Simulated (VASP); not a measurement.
A run of VASP 6.6.1:

The input INCAR:

```
ALGO = Normal
EDIFF = 1E-6
EDIFFG = -0.02
ENCUT = 600
GGA = PE
IBRION = 2
ISIF = 3
ISMEAR = 0
LASPH = True
LCHARG = False
LREAL = False
LWAVE = False
NELM = 100
NSW = 60
PREC = Accurate
SIGMA = 0.05
```

KPOINTS

```
k-points
0
Gamma
  7 7 5
```

Contents of POSCAR:

```
NbGaI2
1.0
    4.6517196000      0.0000000000      0.0000000000
   -2.3258598000      4.0285073500      0.0000000000
    0.0000000000      0.0000000000      5.9001393600
Nb Ga I
1 1 2
Direct
    0.0000000000      0.0000000000      0.5000000000
    0.0000000000      0.0000000000      0.0000000000
    0.3333333300      0.6666666700      0.2703000000
    0.6666666700      0.3333333300      0.7297000000
```

Potentials or basis: VASP PAW PBE potentials, release 64 (Nb_sv, Ga_d, I).

The run is started by

```console
$ cat potpaw_PBE.64/Nb_sv/POTCAR potpaw_PBE.64/Ga_d/POTCAR potpaw_PBE.64/I/POTCAR > POTCAR
$ mpirun -np 1 vasp_std > vasp.out
```

Hardware: 1 thread of Intel(R) Xeon(R) 6975P-C (Granite Rapids), with other jobs on the host.

Estimate the wall time of this run.

Run time: 5.6 min on 1 thread of Intel(R) Xeon(R) 6975P-C (Granite Rapids) (shared host), peak memory 0.35 GiB. Counts: scf iterations 100, k points 32, ion steps 11.
